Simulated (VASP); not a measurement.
# LuBi (Fm-3m) in VASP: further runs, part 2 of 3

VASP 6.6.1.

## 3. Electric field gradients, LDA (13.43 Å³/atom)

This run uses another cell than the first one, of 13.43 Å³/atom.

Input file INCAR:

```
ALGO = Normal ; EDIFF = 1E-8
ENCUT = 520 ; GGA = CA
ISIF = 2 ; ISMEAR = -1
LASPH = True ; LCHARG = False
LEFG = True ; LREAL = False
LWAVE = False ; NBANDS = 27
NELM = 100 ; PREC = Accurate
SIGMA = 0.05
```

Input file KPOINTS:

```
k-points
0
Gamma
  10 10 10
```

Input file POSCAR:

```
LuBi
1.0
    0.0000000000      2.3770665632      2.3770665632
    2.3770665632      0.0000000000      2.3770665632
    2.3770665632      2.3770665632      0.0000000000
Lu Bi
1 1
Direct
    0.5000000000      0.5000000000      0.5000000000
    0.0000000000      0.0000000000      0.0000000000
```

Potentials or basis: VASP PAW PBE potentials, release 64 (Lu, Bi_d).

Run with:

```sh
cat potpaw_PBE.64/Lu/POTCAR potpaw_PBE.64/Bi_d/POTCAR > POTCAR
mpirun -np 1 vasp_std > vasp.out
```

OUTCAR:

```text
EDIFF = 1E-8
   ENCUT = 520
   GGA = CA
   ISIF = 2
   ISMEAR = -1
   LASPH = True
   LREAL = False
   NELM = 100
   PREC = Accurate

 ion  position               nearest neighbor table
   1  0.500  0.500  0.500-   2 2.38   2 2.38   2 2.38   2 2.38   2 2.38   2 2.38
   2  0.000  0.000  0.000-   1 2.38   1 2.38   1 2.38   1 2.38   1 2.38   1 2.38

  LATTYP: Found a face centered cubic cell.
 ALAT       =     4.7541331264

  Lattice vectors:

 A1 = (   0.0000000000,   2.3770665632,   2.3770665632)
 A2 = (   2.3770665632,   0.0000000000,   2.3770665632)
 A3 = (   2.3770665632,   2.3770665632,   0.0000000000)

Analysis of symmetry for initial positions (statically):
=====================================================================
 Subroutine PRICEL returns:
 Original cell was already a primitive cell.

 Routine SETGRP: Setting up the symmetry group for a
 face centered cubic supercell.

 Subroutine GETGRP returns: Found 48 space group operations
 (whereof 48 operations were pure point group operations)
 out of a pool of 48 trial point group operations.

The static configuration has the point symmetry O_h .

Analysis of symmetry for dynamics (positions and initial velocities):
=====================================================================
 Subroutine PRICEL returns:
 Original cell was already a primitive cell.

 Routine SETGRP: Setting up the symmetry group for a
 face centered cubic supercell.

 Subroutine GETGRP returns: Found 48 space group operations
 (whereof 48 operations were pure point group operations)
 out of a pool of 48 trial point group operations.

The dynamic configuration has the point symmetry O_h .

 Subroutine INISYM returns: Found 48 space group operations
 (whereof 48 operations are pure point group operations),
 and found     1 'primitive' translations

----------------------------------------------------------------------------------------

                                     Primitive cell

  volume of cell :      26.8630

  direct lattice vectors                    reciprocal lattice vectors
     0.000000000  2.377066563  2.377066563    -0.210343289  0.210343289  0.210343289
     2.377066563  0.000000000  2.377066563     0.210343289 -0.210343289  0.210343289
     2.377066563  2.377066563  0.000000000     0.210343289  0.210343289 -0.210343289

  length of vectors
     3.361679772  3.361679772  3.361679772     0.364325264  0.364325264  0.364325264

  position of ions in fractional coordinates (direct lattice)
     0.500000000  0.500000000  0.500000000
     0.000000000  0.000000000  0.000000000

  ion indices of the primitive-cell ions
   primitive index   ion index
                 1           1
                 2           2

----------------------------------------------------------------------------------------

 KPOINTS: k-points
[... 70 lines left out ...]
   EDIFFG = 0.1E-06   stopping-criterion for IOM
   NSW    =      0    number of steps for IOM
   IBRION =     -1    ionic relax: 0-MD 1-quasi-New 2-CG
   NFREE  =      0    steps in history (QN), initial steepest desc. (CG)
   ISIF   =      2    stress and relaxation
   ISYM   =      2    0-nonsym 1-usesym 2-fastsym
   POTIM  = 0.5000    time-step for ionic-motion
   TEBEG  =    0.0;   TEEND  =   0.0 temperature during run
   PSTRESS=    0.0 pullay stress
   NELECT =      40.0000    total number of electrons
   NUPDOWN=      -1.0000    fix difference up-down
   EMIN   =  10.00;   EMAX   =-10.00  energy-range for DOS
   EFERMI =   0.00;   METHOD = LEGACY
   ISMEAR =    -1;   SIGMA  =   0.05  broadening in eV -4-tet -1-fermi 0-gaus
   EFERMI_NEDOS =   21; number of points for ismear=-14 and -15
   IALGO  =     38    algorithm
   IMIX   =      4    mixing-type and parameters
     AMIX     =   0.40;   BMIX     =  1.00
     AMIX_MAG =   1.60;   BMIX_MAG =  1.00
  volume/ion in A,a.u.               =      13.43        90.64
  Fermi-wavevector in a.u.,A,eV,Ry     =   1.869434  3.532718 47.549419  3.494784
  Thomas-Fermi vector in A             =   2.915473
   LORBIT       =      0    0 simple, 1 ext, 2 COOP (PROOUT), +10 PAW based schemes
   GGA     = CA    functional components
   LHFCALC =     F    Hartree Fock is set to
   AEXX    =    0.0000 exact exchange contribution
   IVDW    =     0    specifies the selected vdW correction
   LEPSILON=     F    determine dielectric tensor
   LRPA    =     F    only Hartree local field effects (RPA)
 non-spin polarized calculation
  energy-cutoff  :      520.00
  volume of cell :       26.86
 maximum number of plane-waves:       740
 NGX is ok and might be reduce to    28
   NGX = 13   NGY = 13   NGZ = 13

 number of electron      39.9999999 magnetization

 Free energy of the ion-electron system (eV)
  ---------------------------------------------------
  ext. energy  EPLUGINS =         0.00000000
  ---------------------------------------------------
  free energy    TOTEN  =        -0.37352689 eV

  energy without entropy =       -0.36955049  energy(sigma->0) =       -0.37153869

 E-fermi :  14.1927     XC(G=0): -15.3149

 val. band max:       14.0954904813   @ k =   0.3000   0.2000   0.0000
 cond. band min:      14.2094232611   @ k =   0.1000   0.0000   0.0000
 fundamental gap:      0.1139327798
 Fermi energy:        14.1927091279

 k-point     1 :       0.0000    0.0000    0.0000
  band No.  band energies     occupation
      1     -41.8935      2.00000
      2     -13.0301      2.00000
      3     -13.0301      2.00000
      4     -13.0301      2.00000
      5     -10.5664      2.00000
      6     -10.5664      2.00000
[... 709 lines left out ...]
     26      25.6016      0.00000
     27      27.4676      0.00000

 [... further k-points ...]

------------------------ aborting loop because EDIFF is reached ----------------------------------------

  FORCE on cell =-STRESS in cart. coord.  units (eV):
  Direction    XX          YY          ZZ          XY          YZ          ZX
  --------------------------------------------------------------------------------------
  -------------------------------------------------------------------------------------
  Total       38.8083418     38.8083418     38.8083418      0.0000000      0.0000000     -0.0000000
  in kB     2314.6303522   2314.6303522   2314.6303522      0.0000000      0.0000000     -0.0000000
  external PRESSURE =    2314.6303522 kB  Pullay stress =       0.0000000 kB

 VOLUME and BASIS-vectors are now :
 -----------------------------------------------------------------------------
  energy-cutoff  :      520.00
  volume of cell :       26.86
      direct lattice vectors                 reciprocal lattice vectors
     0.000000000  2.377066563  2.377066563    -0.210343289  0.210343289  0.210343289
     2.377066563  0.000000000  2.377066563     0.210343289 -0.210343289  0.210343289
     2.377066563  2.377066563  0.000000000     0.210343289  0.210343289 -0.210343289

 POSITION                                       TOTAL-FORCE (eV/Angst)
 -----------------------------------------------------------------------------------
      2.37707      2.37707      2.37707        -0.000000     -0.000000     -0.000000
      0.00000      0.00000      0.00000         0.000000      0.000000      0.000000
 -----------------------------------------------------------------------------------
    total drift:                                0.000000      0.000000      0.000000

  FREE ENERGIE OF THE ION-ELECTRON SYSTEM (eV)
  ---------------------------------------------------
  free  energy   TOTEN  =        -0.3735268854 eV

  energy  without entropy=       -0.3695504896  energy(sigma->0) =       -0.37153869

 Electric field gradients (V/A^2)
---------------------------------------------------------------------
 ion       V_xx      V_yy      V_zz      V_xy      V_xz      V_yz
---------------------------------------------------------------------
   1      -0.000    -0.000     0.000    -0.001    -0.001    -0.001
   2      -0.000     0.000    -0.000    -0.000    -0.000    -0.000
---------------------------------------------------------------------

 Electric field gradients after diagonalization (V/A^2)
 (convention: |V_zz| > |V_xx| > |V_yy|)
----------------------------------------------------------------------
 ion       V_xx      V_yy      V_zz     asymmetry (V_yy - V_xx)/ V_zz
----------------------------------------------------------------------
   1       0.001     0.001    -0.003       0.000
   2       0.000     0.000    -0.000       0.000
----------------------------------------------------------------------

           NMR quadrupolar parameters

 Cq : quadrupolar parameter    Cq=e*Q*V_zz/h
 eta: asymmetry parameters     (V_yy - V_xx)/ V_zz
 Q  : nuclear electric quadrupole moment in mb (millibarn)
----------------------------------------------------------------------
 ion       Cq(MHz)       eta       Q (mb)
----------------------------------------------------------------------
   1      -0.000       0.000       1.000
   2      -0.000       0.000       1.000
----------------------------------------------------------------------
```

OSZICAR:

```text
N       E                     dE             d eps       ncg     rms          rms(c)
DAV:   1     0.271224300285E+03    0.27122E+03   -0.16712E+04  3408   0.448E+03
DAV:   2     0.262354499237E+02   -0.24499E+03   -0.23890E+03  2722   0.588E+02
DAV:   3     0.852174607089E+00   -0.25383E+02   -0.25027E+02  2875   0.141E+02
DAV:   4    -0.118321990964E+01   -0.20354E+01   -0.20084E+01  4382   0.319E+01
DAV:   5    -0.121475058001E+01   -0.31531E-01   -0.31493E-01  3071   0.334E+00    0.108E+01
DAV:   6    -0.542439908635E+00    0.67231E+00   -0.15993E+00  3941   0.509E+01    0.623E+00
DAV:   7    -0.391747706984E+00    0.15069E+00   -0.37651E-01  4096   0.161E+01    0.226E+00
DAV:   8    -0.374756885616E+00    0.16991E-01   -0.91538E-02  4688   0.456E+00    0.712E-01
DAV:   9    -0.373869854480E+00    0.88703E-03   -0.11265E-02  3237   0.110E+00    0.137E-01
DAV:  10    -0.373563414805E+00    0.30644E-03   -0.17132E-03  3739   0.146E+00    0.728E-02
DAV:  11    -0.373524866392E+00    0.38548E-04   -0.33812E-04  3453   0.287E-01    0.552E-03
DAV:  12    -0.373526705947E+00   -0.18396E-05   -0.24205E-05  3951   0.624E-02    0.276E-03
DAV:  13    -0.373526922798E+00   -0.21685E-06   -0.24926E-06  4677   0.385E-02    0.214E-03
DAV:  14    -0.373526870504E+00    0.52294E-07   -0.10062E-06  4263   0.265E-02    0.150E-03
DAV:  15    -0.373526885673E+00   -0.15169E-07   -0.10740E-07  3556   0.364E-03    0.414E-04
DAV:  16    -0.373526885443E+00    0.22919E-09   -0.46064E-09  1722   0.257E-03
   1 F= -.37352689E+00 E0= -.37153869E+00  d E =-.397640E-02
```

stdout:

```text
POSCAR found type information on POSCAR LuBi
 POSCAR found :  2 types and       2 ions
 scaLAPACK will be used
 -----------------------------------------------------------------------------
|                                                                             |
|                                                                             |
|     You enforced a specific xc type in the INCAR file but a different       |
|     I HOPE YOU KNOW WHAT YOU ARE DOING!                                     |
|                                                                             |
 -----------------------------------------------------------------------------

 LDA part: xc-table for (Slater(with rela. corr.)+CA(PZ))
 , standard interpolation
 POSCAR, INCAR and KPOINTS ok, starting setup
 FFT: planning ... GRIDC
 FFT: planning ... GRID_SOFT
 FFT: planning ... GRID
 WAVECAR not read
 entering main loop
ion   1

ion   2
```

Run time: 24 s. Hardware: 1 thread of AMD EPYC 9R45 (Zen 5), shared host; peak memory 0.15 GiB.

What came out:

```yaml
Free_energy: -0.3735 eV
Pressure: 231.5 GPa
Band_gap_on_the_k_mesh: zero (bands 20 and 21 overlap by 1.62 eV)
Largest_electric_field_gradient_by_atom: under 0.05 V/Å² on every atom
```

Caveat: the cell stands under pressure; the PAW data sets were made with another functional, which shifts forces and pressure a little; spin-orbit coupling is left out, which moves the levels of the heavy elements.

## 4. Electric field gradients, LDA (26.86 Å³/atom)

This run uses another cell than the first one, of 26.86 Å³/atom.

Input file INCAR:

```
SYSTEM = LuBi
PREC = Accurate ; ENCUT = 520
EDIFF = 1E-8 ; ISMEAR = -1
SIGMA = 0.05 ; LREAL = .False.
LASPH = .True. ; NELM = 80
ALGO = Normal ; ISIF = 2
LWAVE = .False. ; LCHARG = .False.
GGA = CA ; LEFG = .True.
NBANDS = 27
```

Input file KPOINTS:

```
Automatic mesh
0
Gamma
  10 10 10
  0 0 0
```

Input file POSCAR:

```
LuBi
1.0
    0.0000000000      2.9949162000      2.9949162000
    2.9949162000      0.0000000000      2.9949162000
    2.9949162000      2.9949162000      0.0000000000
Lu Bi
1 1
Direct
    0.5000000000      0.5000000000      0.5000000000
    0.0000000000      0.0000000000      0.0000000000
```

Potentials or basis: VASP PAW PBE potentials, release 64 (Lu, Bi_d).

Run with:

```sh
cat potpaw_PBE.64/Lu/POTCAR potpaw_PBE.64/Bi_d/POTCAR > POTCAR
mpirun -np 1 vasp_std > vasp.out
```

OUTCAR:

```text
SYSTEM = LuBi
   PREC = Accurate
   ENCUT = 520
   EDIFF = 1E-8
   ISMEAR = -1
   LREAL = .False.
   LASPH = .True.
   NELM = 80
   ISIF = 2
   GGA = CA

 ion  position               nearest neighbor table
   1  0.500  0.500  0.500-   2 2.99   2 2.99   2 2.99   2 2.99   2 2.99   2 2.99
   2  0.000  0.000  0.000-   1 2.99   1 2.99   1 2.99   1 2.99   1 2.99   1 2.99

  LATTYP: Found a face centered cubic cell.
 ALAT       =     5.9898324000

  Lattice vectors:

 A1 = (   0.0000000000,   2.9949162000,   2.9949162000)
 A2 = (   2.9949162000,   0.0000000000,   2.9949162000)
 A3 = (   2.9949162000,   2.9949162000,   0.0000000000)

Analysis of symmetry for initial positions (statically):
=====================================================================
 Subroutine PRICEL returns:
 Original cell was already a primitive cell.

 Routine SETGRP: Setting up the symmetry group for a
 face centered cubic supercell.

 Subroutine GETGRP returns: Found 48 space group operations
 (whereof 48 operations were pure point group operations)
 out of a pool of 48 trial point group operations.

The static configuration has the point symmetry O_h .

Analysis of symmetry for dynamics (positions and initial velocities):
=====================================================================
 Subroutine PRICEL returns:
 Original cell was already a primitive cell.

 Routine SETGRP: Setting up the symmetry group for a
 face centered cubic supercell.

 Subroutine GETGRP returns: Found 48 space group operations
 (whereof 48 operations were pure point group operations)
 out of a pool of 48 trial point group operations.

[... 154 lines left out ...]
 k-point     1 :       0.0000    0.0000    0.0000
  band No.  band energies     occupation
      1     -50.5850      2.00000
      2     -21.4559      2.00000
      3     -21.4559      2.00000
      4     -21.4559      2.00000
      5     -16.4212      2.00000
      6     -16.4212      2.00000
[... 709 lines left out ...]
     26      10.6453      0.00000
     27      15.1381      0.00000

 [... further k-points ...]

------------------------ aborting loop because EDIFF is reached ----------------------------------------

  FORCE on cell =-STRESS in cart. coord.  units (eV):
  Direction    XX          YY          ZZ          XY          YZ          ZX
  --------------------------------------------------------------------------------------
  -------------------------------------------------------------------------------------
  Total        0.9466036      0.9466036      0.9466036     -0.0000000      0.0000000      0.0000000
  in kB       28.2289506     28.2289506     28.2289506     -0.0000000      0.0000000      0.0000000
  external PRESSURE =      28.2289506 kB  Pullay stress =       0.0000000 kB

 VOLUME and BASIS-vectors are now :
 -----------------------------------------------------------------------------
  energy-cutoff  :      520.00
  volume of cell :       53.73
      direct lattice vectors                 reciprocal lattice vectors
     0.000000000  2.994916200  2.994916200    -0.166949579  0.166949579  0.166949579
     2.994916200  0.000000000  2.994916200     0.166949579 -0.166949579  0.166949579
     2.994916200  2.994916200  0.000000000     0.166949579  0.166949579 -0.166949579

 POSITION                                       TOTAL-FORCE (eV/Angst)
 -----------------------------------------------------------------------------------
      2.99492      2.99492      2.99492        -0.000000      0.000000     -0.000000
      0.00000      0.00000      0.00000         0.000000     -0.000000      0.000000
 -----------------------------------------------------------------------------------
    total drift:                                0.000000     -0.000000      0.000000

  FREE ENERGIE OF THE ION-ELECTRON SYSTEM (eV)
  ---------------------------------------------------
  free  energy   TOTEN  =       -11.3592245936 eV

  energy  without entropy=      -11.3571110367  energy(sigma->0) =      -11.35816782

 Electric field gradients (V/A^2)
---------------------------------------------------------------------
 ion       V_xx      V_yy      V_zz      V_xy      V_xz      V_yz
---------------------------------------------------------------------
   1      -0.000    -0.000     0.000    -0.003    -0.003    -0.003
   2      -0.000     0.000     0.000     0.001     0.001     0.001
---------------------------------------------------------------------

 Electric field gradients after diagonalization (V/A^2)
 (convention: |V_zz| > |V_xx| > |V_yy|)
----------------------------------------------------------------------
 ion       V_xx      V_yy      V_zz     asymmetry (V_yy - V_xx)/ V_zz
----------------------------------------------------------------------
   1       0.003     0.003    -0.007       0.000
   2      -0.001    -0.001     0.003       0.000
----------------------------------------------------------------------

           NMR quadrupolar parameters

 Cq : quadrupolar parameter    Cq=e*Q*V_zz/h
 eta: asymmetry parameters     (V_yy - V_xx)/ V_zz
 Q  : nuclear electric quadrupole moment in mb (millibarn)
----------------------------------------------------------------------
 ion       Cq(MHz)       eta       Q (mb)
----------------------------------------------------------------------
   1      -0.000       0.000       1.000
   2       0.000       0.000       1.000
----------------------------------------------------------------------
```

It took 28 s on 1 thread of AMD EPYC 9R45 (Zen 5), shared host; peak memory 0.18 GiB.

What came out:

```
Free energy                             : -11.3592 eV
Pressure                                : 2.8 GPa
Band gap on the k mesh                  : zero (bands 20 and 21 overlap by 1.72 eV)
Largest electric field gradient by atom : under 0.05 V/Å² on every atom
```

Caveat: the PAW data sets were made with another functional, which shifts forces and pressure a little; spin-orbit coupling is left out, which moves the levels of the heavy elements.

(Continued in part 3 of 3.)

The gap in the log of VASP goes by the Fermi energy; the results here count the filled bands.